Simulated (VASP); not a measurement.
Here is the system:

```
Ru
1.0
    0.00000     1.88244     1.88244
    1.88244     0.00000     1.88244
    1.88244     1.88244     0.00000
Ru
1
Direct
  0.00000   0.00000   0.00000
```

Method: PBEsol GGA, VASP's PBE PAW potentials (set 64) (plane waves; VASP). Numerical set-up: 530 eV cut-off, 15×15×15 Γ-centred mesh, first-order Methfessel-Paxton smearing of 0.10 eV, potentials Ru_pv.

Finite-difference elastic constants of metals are sensitive to mesh and smearing; shear constants can be off by tens of GPa.

Give the elastic stiffness tensor with the ions relaxed (GPa, in the frame of the cell).

```json
[
 {"": "xx", "xx": "500", "yy": "269", "zz": "269", "yz": "0.0", "xz": "0.0", "xy": "0.0"},
 {"": "yy", "xx": "269", "yy": "500", "zz": "269", "yz": "0.0", "xz": "0.0", "xy": "0.0"},
 {"": "zz", "xx": "269", "yy": "269", "zz": "500", "yz": "0.0", "xz": "0.0", "xy": "0.0"},
 {"": "yz", "xx": "0.0", "yy": "0.0", "zz": "0.0", "yz": "271", "xz": "0.0", "xy": "0.0"},
 {"": "xz", "xx": "0.0", "yy": "0.0", "zz": "0.0", "yz": "0.0", "xz": "271", "xy": "0.0"},
 {"": "xy", "xx": "0.0", "yy": "0.0", "zz": "0.0", "yz": "0.0", "xz": "0.0", "xy": "271"}
]
```

Predict the Hill bulk modulus, Hill shear modulus, Young's modulus, Poisson's ratio.

The Hill bulk modulus is 346 GPa, the Hill shear modulus is 192 GPa and the Young's modulus comes out as 487 GPa. The Poisson's ratio comes out as 0.266.

The structure comes from a measured Ru entry (Fm-3m) of the Crystallography Open Database, whose conditions weren't checked. It was relaxed first, which changed the volume by -5 %.
